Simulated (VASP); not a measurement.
Level of theory: PBE GGA, VASP's PBE PAW potentials (set 64) (plane waves; VASP).

VASP ran on this input.

### INCAR
```
! general
SYSTEM  = Rh
PREC    = Accurate
ENCUT   = 400
LREAL   = F
LASPH   = T
ICHARG  = 11

! electronic loop
EDIFF   = 1E-7
NELM    = 100
ALGO    = Normal
LMAXMIX = 4

! smearing
ISMEAR  = 0
SIGMA   = 0.05

! functional
GGA     = PE

! output
LWAVE   = F
LCHARG  = F
LORBIT  = 11
```

POSCAR:
```
Rh
1.0
  0.0000000000   1.9115416091   1.9115416091
  1.9115416091   0.0000000000   1.9115416091
  1.9115416091   1.9115416091   0.0000000000
Rh
1
Direct
  0.0000000000   0.0000000000   0.0000000000
```

**KPOINTS**
```
k-points along high-symmetry lines
15
Line-mode
Reciprocal
  0.000000   0.000000   0.000000 ! GAMMA
  0.500000   0.000000   0.500000 ! X

  0.500000   0.000000   0.500000 ! X
  0.625000   0.250000   0.625000 ! U

  0.375000   0.375000   0.750000 ! K
  0.000000   0.000000   0.000000 ! GAMMA

  0.000000   0.000000   0.000000 ! GAMMA
  0.500000   0.500000   0.500000 ! L

  0.500000   0.500000   0.500000 ! L
  0.500000   0.250000   0.750000 ! W

  0.500000   0.250000   0.750000 ! W
  0.500000   0.000000   0.500000 ! X
```

POTCAR, in this order: Rh_pv (PBE.64 set). Program: vasp_std. Read from the step before: CHGCAR.

The resulting files:

**OSZICAR**
```
       N       E                     dE             d eps       ncg     rms          rms(c)
DAV:   1     0.956051218846E+02    0.95605E+02   -0.82512E+03  2021   0.120E+03
DAV:   2    -0.623586898111E+01   -0.10184E+03   -0.97462E+02  2037   0.343E+02
DAV:   3    -0.737504653495E+01   -0.11392E+01   -0.11360E+01  2292   0.421E+01
DAV:   4    -0.738189128583E+01   -0.68448E-02   -0.68438E-02  2210   0.331E+00
DAV:   5    -0.738200414202E+01   -0.11286E-03   -0.11285E-03  2327   0.373E-01
DAV:   6    -0.738200709207E+01   -0.29500E-05   -0.29504E-05  2346   0.517E-02
DAV:   7    -0.738200718172E+01   -0.89650E-07   -0.88895E-07  2053   0.682E-03
   1 F= -.73820072E+01 E0= -.73801287E+01  d E =-.375703E-02
```

OUTCAR:
```
 val. band max:       11.9503212509   @ k =   0.3929   0.0000   0.3929

 cond. band min:      11.9665699938   @ k =   0.5000   0.3571   0.6429



 k-point     1 :       0.0000    0.0000    0.0000
  band No.  band energies     occupation
      1     -34.7477      2.00000
      2     -34.7477      2.00000
      3     -34.7477      2.00000
      4       3.7704      2.00000
      5       8.6056      2.00000
      6       8.6056      2.00000
      7       8.6056      2.00000
      8      10.6388      2.00000
      9      10.6388      2.00000
     10      27.6214      0.00000
     11      32.1902      0.00000

 k-point     2 :       0.0357    0.0000    0.0357
  band No.  band energies     occupation
      1     -34.7564      2.00000
      2     -34.7509      2.00000
      3     -34.7509      2.00000
      4       3.8385      2.00000
      5       8.5606      2.00000
      6       8.6399      2.00000
      7       8.6399      2.00000
      8      10.5910      2.00000
      9      10.6556      2.00000
     10      27.7201      0.00000
     11      32.1899      0.00000

 k-point     3 :       0.0714    0.0000    0.0714
  band No.  band energies     occupation
      1     -34.7827      2.00000
      2     -34.7605      2.00000
      3     -34.7605      2.00000
      4       4.0395      2.00000
      5       8.4299      2.00000
      6       8.7424      2.00000
      7       8.7424      2.00000
      8      10.4530      2.00000
      9      10.7055      2.00000
     10      28.0095      0.00000
     11      32.1635      0.00000

 k-point     4 :       0.1071    0.0000    0.1071
  band No.  band energies     occupation
      1     -34.8238      2.00000
      2     -34.7758      2.00000
      3     -34.7758      2.00000
      4       4.3630      2.00000
      5       8.2259      2.00000
      6       8.9117      2.00000
      7       8.9117      2.00000
      8      10.2430      2.00000
      9      10.7865      2.00000
     10      28.4706      0.00000
...
```

The density is held fixed in this step, so its total energy and stress have no physical meaning. Rh is a metal: the "val. band max" and "cond. band min" are only levels next to the Fermi level at the sampled k-points, and their difference is no band gap.

The compound is Rh in the fcc structure. It was relaxed first.
